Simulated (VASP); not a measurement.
Method: PBE GGA, VASP's PBE PAW potentials (set 64) (plane waves; VASP).

VASP input:

### INCAR
```
SYSTEM  =  GaSb
PREC  =  Accurate; ENCUT  =  500; LREAL  =  F
LASPH  =  T
EDIFF  =  1E-6; NELM  =  100; ALGO  =  Normal
LMAXMIX  =  4
ISMEAR  =  0; SIGMA  =  0.05
GGA  =  PE
IBRION  =  2; NSW  =  40; ISIF  =  3
EDIFFG  =  -0.02; PSTRESS  =  200
LWAVE  =  F; LCHARG  =  F
```

POSCAR:
```
GaSb
1.0
  0.0000000000   2.9526633827   2.9526633827
  2.9526633827   0.0000000000   2.9526633827
  2.9526633827   2.9526633827   0.0000000000
Ga Sb
1 1
direct
  0.0000000000   0.0000000000   0.0000000000
  0.2500000000   0.2500000000   0.2500000000
```

**KPOINTS**
```
Automatic mesh
0
Gamma
8 8 8
0 0 0
```

POTCAR, in this order: Ga_d Sb (PBE.64 set). Program: vasp_std.

Energy and stress use the plane-wave basis of the starting cell.

Q: Estimate the energy per atom (σ→0), volume per atom.

A: 
The energy per atom (σ→0) is -3.359 eV/atom and the volume per atom is 23.44 Å³/atom.

OSZICAR:
```
...
       N       E                     dE             d eps       ncg     rms          rms(c)
DAV:   1    -0.672103200777E+01    0.20088E-01   -0.30340E-02   989   0.353E+00    0.279E-01
DAV:   2    -0.671921615597E+01    0.18159E-02   -0.35301E-03   959   0.143E+00    0.127E-01
DAV:   3    -0.671878074524E+01    0.43541E-03   -0.44832E-04   989   0.433E-01    0.304E-02
DAV:   4    -0.671873150526E+01    0.49240E-04   -0.59805E-05   895   0.120E-01    0.870E-03
DAV:   5    -0.671872960835E+01    0.18969E-05   -0.28827E-06   781   0.230E-02    0.271E-03
DAV:   6    -0.671872953857E+01    0.69780E-07   -0.49417E-07   377   0.144E-02
   4 F= -.86656742E+00 E0= -.86656742E+00  d E =-.156329E+00
```

The compound is GaSb in the zinc blende structure. This run relaxes it under an external pressure of 20 GPa, where real GaSb has already changed to a denser, metallic phase, so the zinc blende cell is hypothetical here. F and E0 in the last OSZICAR line include the pressure–volume term; the energy per atom given above doesn't. Symmetry was kept, so distortions that lower it aren't found.
